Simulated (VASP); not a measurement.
# SrLi3Y3Al9 in VASP: further runs, part 2 of 3

VASP 6.6.1.

## 3. Single point, PBE

Contents of INCAR:

```
ALGO = Normal
EDIFF = 1E-6
ENCUT = 520
GGA = PE
ISIF = 2
ISMEAR = -1
ISYM = 0
LASPH = True
LCHARG = True
LELF = True
LREAL = Auto
LVHAR = True
LWAVE = False
NBANDS = 54
NELM = 60
PREC = Accurate
SIGMA = 0.0508
```

Contents of KPOINTS:

```
Automatic mesh
0
Gamma
  1 1 1
  0.25 0.25 0.25
```

Contents of POSCAR:

```
SrLi3Y3Al9
1.0
    7.2183580000      0.0114960000      0.0489650000
    0.0114960000      7.1617070000      0.0039830000
    0.0489650000      0.0039830000      7.5063760000
Al Y Li Sr
9 3 3 1
Direct
    0.3700031469      0.7278013186      0.1088741043
    0.8546253804      0.5205484922      0.6975762903
    0.9735263827      0.3826666117      0.0467458757
    0.3711692609      0.0897414532      0.5681758091
    0.5503522429      0.0810863133      0.8995061046
    0.5331735009      0.4710920148      0.5314228597
    0.3958485524      0.7427182138      0.7416756140
    0.6894614053      0.8822158763      0.5840660868
    0.6104397094      0.4942528585      0.9460780023
    0.3329096828      0.2954400406      0.2035811075
    0.1466528353      0.7452918392      0.4592761736
    0.9027319669      0.2142436371      0.4449002284
    0.5922307587      0.9756871040      0.2559760208
    0.2151033596      0.4409706584      0.7513232854
    0.7774508271      0.6244198865      0.2706886860
    0.0341419016      0.8937793491      0.9524689835
```

Potentials or basis: VASP PAW PBE potentials, release 64 (Al, Y_sv, Li_sv, Sr_sv).

Started as:

```console
> cat potpaw_PBE.64/Al/POTCAR potpaw_PBE.64/Y_sv/POTCAR potpaw_PBE.64/Li_sv/POTCAR potpaw_PBE.64/Sr_sv/POTCAR > POTCAR
> mpirun -np 1 vasp_std > vasp.out
```

OUTCAR:

```text
EDIFF = 1E-6
   ENCUT = 520
   GGA = PE
   ISIF = 2
   ISMEAR = -1
   ISYM = 0
   LASPH = True
   LREAL = Auto
   NELM = 60
   PREC = Accurate

 ion  position               nearest neighbor table
   1  0.370  0.728  0.109-  13 2.65   9 2.69   7 2.76  16 2.95  11 3.07  10 3.19   5 3.24
   2  0.855  0.521  0.698-   9 2.56   6 2.67  14 2.70  12 2.92   3 2.94   8 2.98  11 3.19  16 3.55

   3  0.974  0.383  0.047-  15 2.78  14 2.83   9 2.85  10 2.93   2 2.94  12 3.26  16 3.60  16 3.75

   4  0.371  0.090  0.568-   8 2.74   7 2.81   5 2.82  13 2.93   6 2.99  11 3.07  10 3.12  12 3.63
                            16 4.00
   5  0.550  0.081  0.900-  13 2.80   4 2.82   8 2.93   7 2.93   9 3.01  10 3.15   1 3.24  16 3.76
                            16 3.98
   6  0.533  0.471  0.531-   2 2.67   7 2.69  14 2.82  15 2.84   4 2.99  10 3.14   9 3.17   8 3.18
                            12 3.29  11 3.46
   7  0.396  0.743  0.742-  14 2.53   8 2.61   6 2.69   1 2.76  11 2.80   4 2.81   9 2.82   5 2.93
                            16 3.22
   8  0.689  0.882  0.584-   7 2.61  13 2.65   4 2.74   5 2.93   2 2.98  12 3.02   6 3.18  11 3.55
                            16 3.75
   9  0.610  0.494  0.946-   2 2.56   1 2.69   7 2.82   3 2.85  15 2.89   5 3.01  10 3.11   6 3.17
                            16 4.20
  10  0.333  0.295  0.204-   3 2.93  13 2.98   9 3.11   4 3.12   6 3.14   5 3.15   1 3.19  12 3.62
                            11 3.97  16 4.08
  11  0.147  0.745  0.459-   7 2.80   1 3.07   4 3.07  14 3.13  15 3.16   2 3.19   6 3.46   8 3.55
                            12 3.79  16 3.93  10 3.97  16 4.04  12 4.20
  12  0.903  0.214  0.445-   2 2.92   8 3.02  13 3.17   3 3.26   6 3.29  15 3.34  10 3.62   4 3.63
                            11 3.79  11 4.20  16 4.44  16 4.55
  13  0.592  0.976  0.256-   1 2.65   8 2.65   5 2.80   4 2.93  10 2.98  12 3.17
  14  0.215  0.441  0.751-   7 2.53   2 2.70   6 2.82   3 2.83  11 3.13  16 3.80
  15  0.777  0.624  0.271-   3 2.78   6 2.84   9 2.89  11 3.16  12 3.34  16 3.57
  16  0.034  0.894  0.952-   1 2.95   7 3.22   2 3.55  15 3.57   3 3.60   8 3.75   3 3.75   5 3.76
                            14 3.80  11 3.93   5 3.98   4 4.00  11 4.04  10 4.08   9 4.20  12 4.44

IMPORTANT INFORMATION: All symmetrisations will be switched off!
NOSYMM: (Re-)initialisation of all symmetry stuff for point group C_1.

----------------------------------------------------------------------------------------

                                     Primitive cell

  volume of cell :     388.0296

  direct lattice vectors                    reciprocal lattice vectors
     7.218358000  0.011496000  0.048965000     0.138542144 -0.000221886 -0.000903609
     0.011496000  7.161707000  0.003983000    -0.000221886  0.139631912 -0.000072643
     0.048965000  0.003983000  7.506376000    -0.000903609 -0.000072643  0.133226011

  length of vectors
     7.218533227  7.161717334  7.506536757     0.138545269  0.139632107  0.133229096

  position of ions in fractional coordinates (direct lattice)
     0.370003147  0.727801319  0.108874104
     0.854625380  0.520548492  0.697576290
     0.973526383  0.382666612  0.046745876
     0.371169261  0.089741453  0.568175809
     0.550352243  0.081086313  0.899506105
     0.533173501  0.471092015  0.531422860
[... 8 lines left out ...]
     0.777450827  0.624419887  0.270688686
     0.034141902  0.893779349  0.952468983

  ion indices of the primitive-cell ions
   primitive index   ion index
                 1           1
                 2           2
                 3           3
                 4           4
                 5           5
                 6           6
[... 8 lines left out ...]
                15          15
                16          16

----------------------------------------------------------------------------------------

 KPOINTS: Automatic mesh

Automatic generation of k-mesh.
 Grid dimensions read from file:
 generate k-points for:    1    1    1

 Generating k-lattice:

  Cartesian coordinates                     Fractional coordinates (reciprocal lattice)
     0.138542144 -0.000221886 -0.000903609     1.000000000 -0.000000000  0.000000000
    -0.000221886  0.139631912 -0.000072643     0.000000000  1.000000000  0.000000000
    -0.000903609 -0.000072643  0.133226011    -0.000000000 -0.000000000  1.000000000

  Length of vectors
     0.138545269  0.139632107  0.133229096

  Shift w.r.t. Gamma in fractional coordinates (k-lattice)
     0.250000000  0.250000000  0.250000000

 Subroutine IBZKPT returns following result:
 ===========================================

 Found      1 irreducible k-points:

 Following reciprocal coordinates:
            Coordinates               Weight
  0.250000  0.250000  0.250000      2.000000
   k-points           NKPTS =      1   k-points in BZ     NKDIM =      1   number of bands    NBANDS=     54
   number of dos      NEDOS =    301   number of ions     NIONS =     16
   total plane-waves  NPLWV = 163296
   dimension x,y,z NGX =    54 NGY =   54 NGZ =   56
   dimension x,y,z NGXF=   108 NGYF=  108 NGZF=  112
   ions per type =               9   3   3   1
   NGX,Y,Z   is equivalent  to a cutoff of  12.44, 12.54, 12.40 a.u.
   NGXF,Y,Z  is equivalent  to a cutoff of  24.87, 25.07, 24.80 a.u.
 SYSTEM =  unknown system
   PREC   = accura    normal or accurate (medium, high low for compatibility)
   ISTART =      0    job   : 0-new  1-cont  2-samecut
   ICHARG =      2    charge: 1-file 2-atom 10-const
   ISPIN  =      1    spin polarized calculation?
   LNONCOLLINEAR =      F non collinear calculations
   LSORBIT =      F    spin-orbit coupling
   LASPH  =      T    aspherical Exc in radial PAW
   ENCUT  =  520.0 eV  38.22 Ry    6.18 a.u.  13.42 13.32 13.96*2*pi/ulx,y,z
   NELM   =     60;   NELMIN=  2; NELMDL= -5     # of ELM steps
   EDIFF  = 0.1E-05   stopping-criterion for ELM
   LREAL  =      T    real-space projection
   EDIFFG = 0.1E-04   stopping-criterion for IOM
   NSW    =      0    number of steps for IOM
   IBRION =     -1    ionic relax: 0-MD 1-quasi-New 2-CG
   NFREE  =      0    steps in history (QN), initial steepest desc. (CG)
   ISIF   =      2    stress and relaxation
   ISYM   =      0    0-nonsym 1-usesym 2-fastsym
   POTIM  = 0.5000    time-step for ionic-motion
   TEBEG  =    0.0;   TEEND  =   0.0 temperature during run
   PSTRESS=    0.0 pullay stress
   NELECT =      79.0000    total number of electrons
   NUPDOWN=      -1.0000    fix difference up-down
   EMIN   =  10.00;   EMAX   =-10.00  energy-range for DOS
   EFERMI =   0.00;   METHOD = LEGACY
   ISMEAR =    -1;   SIGMA  =   0.05  broadening in eV -4-tet -1-fermi 0-gaus
   EFERMI_NEDOS =   21; number of points for ismear=-14 and -15
   IALGO  =     38    algorithm
   IMIX   =      4    mixing-type and parameters
     AMIX     =   0.40;   BMIX     =  1.00
     AMIX_MAG =   1.60;   BMIX_MAG =  1.00
  volume/ion in A,a.u.               =      24.25       163.66
  Fermi-wavevector in a.u.,A,eV,Ry     =   0.963080  1.819957 12.619711  0.927523
  Thomas-Fermi vector in A             =   2.092594
   LORBIT       =      0    0 simple, 1 ext, 2 COOP (PROOUT), +10 PAW based schemes
   GGA     = PE    functional components
   LHFCALC =     F    Hartree Fock is set to
   AEXX    =    0.0000 exact exchange contribution
   IVDW    =     0    specifies the selected vdW correction
   LEPSILON=     F    determine dielectric tensor
   LRPA    =     F    only Hartree local field effects (RPA)
 non-spin polarized calculation
  energy-cutoff  :      520.00
  volume of cell :      388.03
 maximum number of plane-waves:     10439
 NGX is ok and might be reduce to    54
   NGX = 27   NGY = 27   NGZ = 27

 number of electron      79.0000008 magnetization

 Free energy of the ion-electron system (eV)
  ---------------------------------------------------
  ext. energy  EPLUGINS =         0.00000000
  ---------------------------------------------------
  free energy    TOTEN  =       -60.38125899 eV

  energy without entropy =      -60.28415812  energy(sigma->0) =      -60.33270855

 E-fermi :   3.7057     XC(G=0):  -8.8403

 val. band max:        3.7018242807   @ k =   0.2500   0.2500   0.2500
 cond. band min:       3.9042188216   @ k =   0.2500   0.2500   0.2500
 fundamental gap:      0.2023945409
 Fermi energy:         3.7056593213

 k-point     1 :       0.2500    0.2500    0.2500
  band No.  band energies     occupation
      1     -42.5070      2.00000
      2     -42.4623      2.00000
      3     -42.2155      2.00000
      4     -39.4385      2.00000
      5     -39.2082      2.00000
      6     -39.0581      2.00000
[... 43 lines left out ...]
     50       5.5690      0.00000
     51       5.7784      0.00000
 [bands above 51 left out]

------------------------ aborting loop because EDIFF is reached ----------------------------------------

  FORCE on cell =-STRESS in cart. coord.  units (eV):
  Direction    XX          YY          ZZ          XY          YZ          ZX
  --------------------------------------------------------------------------------------
  -------------------------------------------------------------------------------------
  Total       -3.2640571     -7.3232039     -1.2305760     -3.2699841     -2.7441993     -1.1103923
  in kB      -13.4773188    -30.2375694     -5.0810584    -13.5017914    -11.3308217     -4.5848192
  external PRESSURE =     -16.2653155 kB  Pullay stress =       0.0000000 kB

 VOLUME and BASIS-vectors are now :
 -----------------------------------------------------------------------------
  energy-cutoff  :      520.00
  volume of cell :      388.03
      direct lattice vectors                 reciprocal lattice vectors
     7.218358000  0.011496000  0.048965000     0.138542144 -0.000221886 -0.000903609
     0.011496000  7.161707000  0.003983000    -0.000221886  0.139631912 -0.000072643
     0.048965000  0.003983000  7.506376000    -0.000903609 -0.000072643  0.133226011

 POSITION                                       TOTAL-FORCE (eV/Angst)
 -----------------------------------------------------------------------------------
      2.68451      5.21699      0.83827         0.786382     -0.522763     -0.020344
      6.20913      3.74062      5.28019         0.498846      0.568077     -0.340809
      7.03395      2.75192      0.40008        -0.488400     -0.017355     -0.310659
      2.70809      0.64923      4.28347        -0.103960      0.303838      0.218265
      4.01762      0.59063      6.77930         0.079069     -0.240051     -0.247989
      3.88007      3.38207      4.01704        -0.118722     -0.088774     -0.037802
[... 8 lines left out ...]
      5.63235      4.48193      2.07245        -0.417526     -0.043394      0.128590
      0.30336      6.40517      7.15482        -1.257135      0.798614     -0.146908
 -----------------------------------------------------------------------------------
    total drift:                                0.009986      0.009906      0.011399

  FREE ENERGIE OF THE ION-ELECTRON SYSTEM (eV)
  ---------------------------------------------------
  free  energy   TOTEN  =       -60.3812589851 eV

  energy  without entropy=      -60.2841581232  energy(sigma->0) =      -60.33270855
```

Run time: 1.7 min. Hardware: 1 thread of Intel Xeon 8259CL, shared host; peak memory 0.4 GiB.

What came out:

| Quantity | Value |
| --- | --- |
| Free energy | -60.3813 eV |
| Largest force | 1.497 eV/Å |
| Band gap on the k mesh | zero (an odd number of electrons rules out a gap without spin polarisation) |

Forces in eV/Å, atoms in the order of the input:
```
Al   0.786 -0.523 -0.020
Al   0.499  0.568 -0.341
Al  -0.488 -0.017 -0.311
Al  -0.104  0.304  0.218
Al   0.079 -0.240 -0.248
Al  -0.119 -0.089 -0.038
Al   0.840  0.796  0.768
Al   0.813 -0.617  0.287
Al  -0.036 -0.301  0.144
Y   -0.115  0.390  0.389
Y   -0.675 -0.520 -0.997
Y    0.036  0.318 -0.113
Li   0.232 -0.065  0.014
Li  -0.074 -0.760  0.265
Li  -0.418 -0.043  0.129
Sr  -1.257  0.799 -0.147
```

Caveat: the k points lie up to 0.88 Å⁻¹ apart, too coarse for converged energies and pressures of a metal; the cutoff is under 1.25 times the usual one of these potentials, so pressure, stress and relaxed cells hold a basis-set (Pulay) error; the atoms stand as in a frame of molecular dynamics.

## 4. Single point, PBE

Contents of INCAR:

```
PREC = Accurate
ENCUT = 520
EDIFF = 1E-6
ISMEAR = -1
SIGMA = 0.0508
LREAL = Auto
LASPH = True
NELM = 60
ALGO = Normal
ISIF = 2
LWAVE = False
LCHARG = True
GGA = PE
LELF = True
LVHAR = True
NBANDS = 54
ISYM = 0
```

KPOINTS is that of step 3.

Contents of POSCAR:

```
SrLi3Y3Al9
1.0
    7.2183580000      0.0114960000      0.0489650000
    0.0114960000      7.1617070000      0.0039830000
    0.0489650000      0.0039830000      7.5063760000
Al Y Li Sr
9 3 3 1
Direct
    0.3620958809      0.7430534166      0.1148608055
    0.8501400160      0.5215615822      0.6873101633
    0.9491532017      0.3435235205      0.0260440537
    0.4001444503      0.0554392437      0.5619682670
    0.5459190324      0.0911375572      0.9004854105
    0.5317403115      0.4027723898      0.5453854288
    0.4338480059      0.7401456844      0.7481683081
    0.7264392426      0.8810697473      0.5936424716
    0.6311548103      0.4741540125      0.9804503464
    0.3283926006      0.3266210923      0.2275259492
    0.1167933729      0.7487362886      0.4542867285
    0.9362085733      0.2255250909      0.4551152621
    0.7113483936      0.9982982670      0.2364177606
    0.2503772206      0.3932667573      0.8153087319
    0.7476567704      0.5929972475      0.3335172763
   -0.0007447191      0.8916081606      0.9382767650
```

Started as:

```console
> cat potpaw_PBE.64/Al/POTCAR potpaw_PBE.64/Y_sv/POTCAR potpaw_PBE.64/Li_sv/POTCAR potpaw_PBE.64/Sr_sv/POTCAR > POTCAR
> mpirun -np 1 vasp_std > vasp.out
```

Wall time 1.8 min (1 thread of Intel Xeon 8259CL, shared host); peak memory 0.4 GiB.

It converged, with:

```
Free energy            : -60.4086 eV
Largest force          : 1.013 eV/Å
Band gap on the k mesh : zero (an odd number of electrons rules out a gap without spin polarisation)
```

Forces in eV/Å, atoms in the order of the input:
```
Al   0.970 -0.108 -0.272
Al  -0.018  0.692  0.650
Al   0.591 -0.044  0.313
Al  -0.465  0.064 -0.052
Al  -0.119 -0.033  0.022
Al   0.074  0.176  0.641
Al  -0.089 -0.079  0.184
Al   0.746 -0.053 -0.186
Al  -0.842  0.455 -0.323
Y   -0.533 -0.685 -0.377
Y    0.402 -0.241  0.313
Y   -0.009 -0.160  0.234
Li  -0.685 -0.069 -0.066
Li  -0.074  0.044 -0.480
Li  -0.229  0.099 -0.624
Sr   0.280 -0.057  0.025
```

Levels at points of the mesh, in eV from the Fermi level:
```csv
k point,band 37,band 38,band 39,band 40,band 41,band 42,band 43,band 44
"(0.25, 0.25, 0.25)",-0.75,-0.52,-0.20,0.00,0.24,0.49,0.69,0.81
```

Caveat: the k points lie up to 0.88 Å⁻¹ apart, too coarse for converged energies and pressures of a metal; the cutoff is under 1.25 times the usual one of these potentials, so pressure, stress and relaxed cells hold a basis-set (Pulay) error; the atoms stand as in a frame of molecular dynamics.

## 5. Single point, PBE

Contents of INCAR:

```
SYSTEM = SrLi3Y3Al9
PREC = Accurate
ENCUT = 520
EDIFF = 1E-6
ISMEAR = -1
SIGMA = 0.05
LREAL = Auto
LASPH = .True.
NELM = 60
ALGO = Normal
ISIF = 2
LWAVE = .False.
LCHARG = .True.
GGA = PE
LELF = .True.
LVHAR = .True.
NBANDS = 54
ISYM = 0
```

KPOINTS is that of step 4.

Contents of POSCAR:

```
SrLi3Y3Al9
1.0
    7.2183580000      0.0114960000      0.0489650000
    0.0114960000      7.1617070000      0.0039830000
    0.0489650000      0.0039830000      7.5063760000
Al Y Li Sr
9 3 3 1
Direct
    0.4006715430      0.7384182966      0.0990198197
    0.8419386547      0.5582908739      0.6880274584
    0.9452312698      0.3961609820      0.0428680687
    0.3660110381      0.0747833034      0.5729926675
    0.5070695014      0.0729096813      0.9188938767
    0.5543898740      0.3946197497      0.5623173592
    0.4386829390      0.7510120464      0.7295182934
    0.7346539265      0.8888617675      0.5475461573
    0.5946286890      0.4490414982      0.9529268816
    0.3228493088      0.2972263905      0.2162196286
    0.1304490069      0.7554539005      0.4415943981
    0.9408225822      0.2381637848      0.4697611758
    0.6390183491      1.0196532736      0.2588145315
    0.2395956283      0.4169674251      0.7908817009
    0.7188505626      0.6097963947      0.2799361054
    1.0174215532      0.9357581891      0.9226083038
```

Started as:

```console
> cat potpaw_PBE.64/Al/POTCAR potpaw_PBE.64/Y_sv/POTCAR potpaw_PBE.64/Li_sv/POTCAR potpaw_PBE.64/Sr_sv/POTCAR > POTCAR
> mpirun -np 1 vasp_std > vasp.out
```

Run time: 100 s. Hardware: 1 thread of Intel Xeon 8259CL, shared host; peak memory 0.39 GiB.

The run converged. Its results:

- Free energy: -60.8914 eV
- Largest force: 1.029 eV/Å
- Band gap on the k mesh: zero (an odd number of electrons rules out a gap without spin polarisation)

Forces on the atoms (eV/Å):
```
Al  -0.349  0.000  0.078
Al   0.254  0.290  0.417
Al   0.459 -0.109  0.147
Al   0.066 -0.061  0.247
Al   0.100 -0.125 -0.463
Al  -0.554  0.167 -0.384
Al   0.502 -0.125  0.030
Al  -0.065 -0.334  0.971
Al   0.494  0.199 -0.510
Y   -0.559  0.485  0.479
Y    0.043 -0.539 -0.412
Y   -0.031  0.194 -0.482
Li   0.056  0.165 -0.446
Li  -0.252 -0.003 -0.111
Li  -0.005 -0.160  0.102
Sr  -0.160 -0.045  0.339
```

Levels at points of the mesh, in eV from the Fermi level:
```csv
k point,band 36,band 37,band 38,band 39,band 40,band 41,band 42,band 43,band 44,band 45
"(0.25, 0.25, 0.25)",-0.82,-0.58,-0.35,-0.20,0.00,0.20,0.61,0.73,0.83,0.99
```

Caveat: the k points lie up to 0.88 Å⁻¹ apart, too coarse for converged energies and pressures of a metal; the cutoff is under 1.25 times the usual one of these potentials, so pressure, stress and relaxed cells hold a basis-set (Pulay) error; the atoms stand as in a frame of molecular dynamics.

(Continued in part 3 of 3.)
